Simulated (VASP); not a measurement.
VASP 6.6.1 run: CaI2

INCAR

```
NBANDS = 19
ENCUT = 600
LASPH = .TRUE.
ISIF = 2
EDIFF = 1E-7
IBRION = -1
ISMEAR = 0
LREAL = .FALSE.
GGA = CA
PREC = Accurate
NELM = 120
SIGMA = 0.01
LCHARG = .FALSE.
NSW = 0
LWAVE = .FALSE.
```

KPOINTS

```
KPOINTS created by Atomic Simulation Environment
0
Gamma
6 6 4
0 0 0
```

POSCAR

```
Ca I
 1.0000000000000000
     4.4679959928146991    0.0000000000000000    0.0000000000000000
    -2.2339979964073495    3.8693980337846043   -0.0000000000000000
     0.0000000000000000   -0.0000000000000000    6.9731823903590682
 Ca  I
   1   2
Cartesian
 -0.0000000000000000 -0.0000000000000000 -0.0000000000000000
 -0.0000000000000001  2.5795986891897362  1.7718475793023558
  2.2339979964073491  1.2897993445948681  5.2013348110567117
```

The recommended LDA PAW datasets give the neutral cell 24 valence electrons.

Command

```
mpirun -np 1 vasp_std
```

Problem. How does this run end, and what does it give?

Solution. It converged. Results: gap between bands v and c on the k mesh 3.28 eV; least direct gap on the k mesh 3.89 eV; pressure -1.6 GPa; largest force 0.20 eV/Å. Band v is the last that the valence electrons fill when counted band by band, and c is the next.

OSZICAR

```
N       E                     dE             d eps       ncg     rms          rms(c)
DAV:   1     0.169088175131E+03    0.16909E+03   -0.11051E+04   912   0.121E+03
DAV:   2    -0.763681557882E+00   -0.16985E+03   -0.16674E+03  1144   0.245E+02
DAV:   3    -0.105711333478E+02   -0.98075E+01   -0.97544E+01  1165   0.565E+01
DAV:   4    -0.112313364512E+02   -0.66020E+00   -0.65817E+00  1684   0.119E+01
DAV:   5    -0.112348733685E+02   -0.35369E-02   -0.35364E-02  1203   0.105E+00    0.496E+00
DAV:   6    -0.111548542727E+02    0.80019E-01   -0.11603E-01  1180   0.201E+00    0.283E+00
DAV:   7    -0.111361036761E+02    0.18751E-01   -0.12705E-01  1167   0.216E+00    0.518E-01
DAV:   8    -0.111358270437E+02    0.27663E-03   -0.87130E-03  1185   0.623E-01    0.262E-01
DAV:   9    -0.111358444951E+02   -0.17451E-04   -0.50228E-04  1325   0.121E-01    0.870E-02
DAV:  10    -0.111358078355E+02    0.36660E-04   -0.25502E-04  1184   0.879E-02    0.210E-02
DAV:  11    -0.111358107886E+02   -0.29531E-05   -0.27840E-05  1310   0.266E-02    0.171E-02
DAV:  12    -0.111358109838E+02   -0.19522E-06   -0.25180E-06  1068   0.947E-03    0.698E-03
DAV:  13    -0.111358118448E+02   -0.86100E-06   -0.84819E-07  1186   0.460E-03    0.623E-03
DAV:  14    -0.111358118325E+02    0.12333E-07   -0.25964E-07  1034   0.341E-03
   1 F= -.11135812E+02 E0= -.11135812E+02  d E =-.978789E-21
```

Standard output (part)

```
POSCAR found type information on POSCAR CaI
 POSCAR found :  2 types and       3 ions
 LDA part: xc-table for (Slater(with rela. corr.)+CA(PZ))
 , standard interpolation
 POSCAR, INCAR and KPOINTS ok, starting setup
 WAVECAR not read
 entering main loop
```

On sound settings LDA gives a gap of 3.28 eV on its mesh and a pressure of -1.6 GPa for the intended cell.

Time and hardware: the VASP run behind this (3 atoms in its input) took 56 s of wall time on one MPI rank of Intel Xeon Platinum 8488C. The host was shared with other jobs.
